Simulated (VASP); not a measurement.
OSZICAR of a static VASP run on a Ge32H14N2 cell:

File OSZICAR:
```
       N       E                     dE             d eps       ncg     rms          rms(c)
DAV:   1    -0.204405069719E+03   -0.20441E+03   -0.23039E-06  2086   0.436E-03    0.147E-03
DAV:   2    -0.204405069615E+03    0.10442E-06   -0.54429E-07  1624   0.295E-03    0.868E-04
DAV:   3    -0.204405069617E+03   -0.17671E-08   -0.39512E-07  1374   0.176E-03    0.422E-04
DAV:   4    -0.204405069625E+03   -0.81272E-08   -0.74987E-08  1224   0.916E-04
   1 F= -.20440507E+03 E0= -.20440507E+03  d E =-.158692E-10
```

**Question.** Which electronic solver shows in the log?

**Answer.** It is blocked Davidson (ALGO = Normal, or the opening steps of other solvers). The INCAR had ALGO = Normal.

**Question.** Can the final energy be trusted as converged?

**Answer.** The electronic loop converged, so the energy holds for this fixed geometry. It ran with EDIFF = 1E-6, NELM = 100 (PBE GGA, plane waves, VASP's PBE PAW potentials (set 64)). The atoms were not relaxed in this run, and the largest force is 3.2 eV/Å, so this is not the energy of a relaxed slab.

The cell is a thin Ge(100) slab (diamond structure) with vacuum, carrying NH2 groups and H on one face and H on the other.
